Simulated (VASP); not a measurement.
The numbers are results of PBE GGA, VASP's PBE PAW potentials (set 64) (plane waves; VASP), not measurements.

The input files of a VASP run:

File KPOINTS:
```
Automatic mesh
0
Gamma
3 3 3
0 0 0
```

### POSCAR
```
Ga8P8
1.0
  0.0000000000   5.4978579367   5.4978579367
  5.4978579367   0.0000000000   5.4978579367
  5.4978579367   5.4978579367   0.0000000000
Ga P
8 8
Cartesian
  0.0000000000   0.0000000000   0.0000000000
  2.7489289684   2.7489289684   0.0000000000
  2.7489289684   0.0000000000   2.7489289684
  5.4978579367   2.7489289684   2.7489289684
  0.0000000000   2.7489289684   2.7489289684
  2.7489289684   5.4978579367   2.7489289684
  2.7489289684   2.7489289684   5.4978579367
  5.4978579367   5.4978579367   5.4978579367
  1.3744644842   1.3744644842   1.3744644842
  4.1233934525   4.1233934525   1.3744644842
  4.1233934525   1.3744644842   4.1233934525
  6.8723224209   4.1233934525   4.1233934525
  1.3744644842   4.1233934525   4.1233934525
  4.1233934525   6.8723224209   4.1233934525
  4.1233934525   4.1233934525   6.8723224209
  6.8723224209   6.8723224209   6.8723224209
```

### INCAR
```
SIGMA = 0.05   # width (eV)
NSW = 60   # most ionic steps
EDIFF = 1E-6   # SCF stop (eV)
LWAVE = .FALSE.
GGA = PE   # PBE
EDIFFG = -0.02
ALGO = Normal
SYSTEM = Ga8P8
LASPH = .TRUE.   # aspherical one-centre terms
NELM = 100
LREAL = Auto
ISIF = 3
IBRION = 2
ENCUT = 400   # plane-wave cut-off (eV)
ISMEAR = 0   # Gaussian
LCHARG = .FALSE.
PREC = Accurate
LMAXMIX = 4   # l cut-off of mixed one-centre charges
```

POTCAR, in this order: Ga_d P (PBE.64 set). Program: vasp_std.

The run wrote:

**OSZICAR**
```
       N       E                     dE             d eps       ncg     rms          rms(c)
DAV:   1     0.142399456557E+04    0.14240E+04   -0.52778E+04   712   0.213E+03
DAV:   2     0.200811413242E+03   -0.12232E+04   -0.11877E+04   736   0.598E+02
DAV:   3    -0.529047814151E+02   -0.25372E+03   -0.24020E+03   856   0.191E+02
DAV:   4    -0.734788624324E+02   -0.20574E+02   -0.20208E+02   816   0.544E+01
DAV:   5    -0.749992955904E+02   -0.15204E+01   -0.15136E+01  1068   0.147E+01    0.117E+01
DAV:   6    -0.730529114631E+02    0.19464E+01   -0.44179E+00   976   0.151E+01    0.737E+00
DAV:   7    -0.728888057548E+02    0.16411E+00   -0.18662E+00   828   0.379E+00    0.297E+00
DAV:   8    -0.728941741953E+02   -0.53684E-02   -0.33644E-01   836   0.441E+00    0.470E-01
DAV:   9    -0.728929323776E+02    0.12418E-02   -0.48957E-02   816   0.219E+00    0.153E-01
DAV:  10    -0.728942008783E+02   -0.12685E-02   -0.93307E-03   912   0.374E-01    0.850E-02
DAV:  11    -0.728949912443E+02   -0.79037E-03   -0.11128E-03   880   0.105E-01    0.258E-02
DAV:  12    -0.728950093530E+02   -0.18109E-04   -0.66770E-05   906   0.401E-02    0.191E-02
DAV:  13    -0.728950106412E+02   -0.12882E-05   -0.82149E-06   720   0.133E-02    0.154E-02
DAV:  14    -0.728950118543E+02   -0.12131E-05   -0.55359E-06   628   0.165E-02    0.433E-03
DAV:  15    -0.728950119421E+02   -0.87835E-07   -0.76898E-07   448   0.466E-03
   1 F= -.72895012E+02 E0= -.72895012E+02  d E =-.728950E+02
       N       E                     dE             d eps       ncg     rms          rms(c)
DAV:   1    -0.729057031290E+02   -0.10691E-01   -0.15370E-01   900   0.343E+00    0.604E-01
DAV:   2    -0.728977344548E+02    0.79687E-02   -0.19842E-02   884   0.133E+00    0.287E-01
DAV:   3    -0.728954850069E+02    0.22494E-02   -0.40134E-03   916   0.531E-01    0.495E-02
DAV:   4    -0.728953278206E+02    0.15719E-03   -0.78513E-04   828   0.189E-01    0.333E-02
DAV:   5    -0.728953193965E+02    0.84241E-05   -0.57929E-05   880   0.323E-02    0.365E-02
DAV:   6    -0.728953205738E+02   -0.11773E-05   -0.87817E-07   436   0.523E-03    0.406E-02
DAV:   7    -0.728953040963E+02    0.16477E-04   -0.28829E-05   866   0.294E-02    0.157E-02
DAV:   8    -0.728953038372E+02    0.25910E-06   -0.13515E-06   432   0.468E-03
   2 F= -.72895304E+02 E0= -.72895304E+02  d E =-.291895E-03
```

**OUTCAR**
```
------------------------ aborting loop because EDIFF is reached ----------------------------------------
  FORCE on cell =-STRESS in cart. coord.  units (eV):
  Direction    XX          YY          ZZ          XY          YZ          ZX
  --------------------------------------------------------------------------------------
  Total       -0.0609634     -0.0609634     -0.0609634      0.0000000      0.0000000      0.0000000
  in kB       -0.2929958     -0.2929958     -0.2929958      0.0000000      0.0000000      0.0000000
  external PRESSURE =      -0.2929958 kB  Pullay stress =       0.0000000 kB
  volume of cell :      333.36
      direct lattice vectors                 reciprocal lattice vectors
     0.000000000  5.503379640  5.503379640    -0.090853263  0.090853263  0.090853263
     5.503379640  0.000000000  5.503379640     0.090853263 -0.090853263  0.090853263
     5.503379640  5.503379640 -0.000000000     0.090853263  0.090853263 -0.090853263
  FREE ENERGIE OF THE ION-ELECTRON SYSTEM (eV)
  ---------------------------------------------------
  free  energy   TOTEN  =       -72.8953038372 eV

  energy  without entropy=      -72.8953038372  energy(sigma->0) =      -72.89530384

 reached required accuracy - stopping structural energy minimisation
```
(Selected blocks of OUTCAR.)

### CONTCAR
```
Ga8P8
   1.00000000000000
     0.0000000000000000    5.5033796396355532    5.5033796396355532
     5.5033796396355532    0.0000000000000000    5.5033796396355532
     5.5033796396355532    5.5033796396355532   -0.0000000000000000
  Ga              P
     8     8
Direct
     0.0000000000000000    0.0000000000000000    0.0000000000000000
     0.0000000000000000    1.0000000000000000    0.5000000000000000
     0.0000000000000000    0.5000000000000000    0.0000000000000000
     0.0000000000000000    0.5000000000000000    0.5000000000000000
     0.5000000000000000    0.0000000000000000    0.0000000000000000
     0.5000000000000000    1.0000000000000000    0.5000000000000000
     0.5000000000000000    0.5000000000000000    0.0000000000000000
     0.5000000000000000    0.5000000000000000    0.5000000000000000
     0.1250000000000000    0.1250000000000000    0.1250000000000000
     0.1250000000000000    0.1250000000000000    0.6250000000000000
     0.1250000000000000    0.6250000000000000    0.1250000000000000
     0.1250000000000000    0.6250000000000000    0.6250000000000000
     0.6250000000000000    0.1250000000000000    0.1250000000000000
     0.6250000000000000    0.1250000000000000    0.6250000000000000
     0.6250000000000000    0.6250000000000000    0.1250000000000000
     0.6250000000000000    0.6250000000000000    0.6250000000000000
```

The cell is a supercell.
